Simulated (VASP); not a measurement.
Input:

```xyz
3
Lattice="1.5450 -2.6760 0.0000 1.5450 2.6760 0.0000 0.0000 0.0000 3.5200" Properties=species:S:1:pos:R:3 pbc="T T T"
Mg     0.1200     0.0500     0.0000
B      1.5450     0.8920     1.7600
B      1.5450    -0.8920     1.7600
```

Computed with PBE GGA, VASP's PBE PAW potentials (set 64) (plane waves; VASP). Settings: 520 eV cut-off, 9×9×7 Γ-centred mesh, first-order Methfessel-Paxton smearing of 0.10 eV, potentials Mg B.

**Question.** The ions are relaxed. Predict the relaxed structure.

**Answer.** 
```xyz
3
Lattice="1.5450 -2.6760 0.0000 1.5450 2.6760 0.0000 0.0000 0.0000 3.5200" Properties=species:S:1:pos:R:3 pbc="T T T"
Mg     0.0388     0.0162     0.0000
B      1.5858     0.9089     1.7600
B      1.5854    -0.8751     1.7600
```
Space group P6/mmm (191), at a tolerance of 0.03 Å.

**Question.** How much energy does the relaxation gain?

**Answer.** The energy (σ→0) changes by -12.8 meV/atom, in 6 ionic steps.

```tsv
step	E(σ→0) (eV)	max force (eV/Å)	pressure (GPa)	volume (Å³)
1	-15.2844	0.591	-1.15	29.11
2	-15.3055	0.395	-1.43	29.11
3	-15.3226	0.044	-1.66	29.11
4	-15.3226	0.042	-1.66	29.11
5	-15.3227	0.024	-1.67	29.11
6	-15.3228	0.009	-1.67	29.11
```

The compound is MgB2 in the AlB2 type structure. In the starting cell atoms are displaced from their ideal sites. This run relaxes the ions in a fixed cell. Symmetry was kept, so distortions that lower it aren't found.
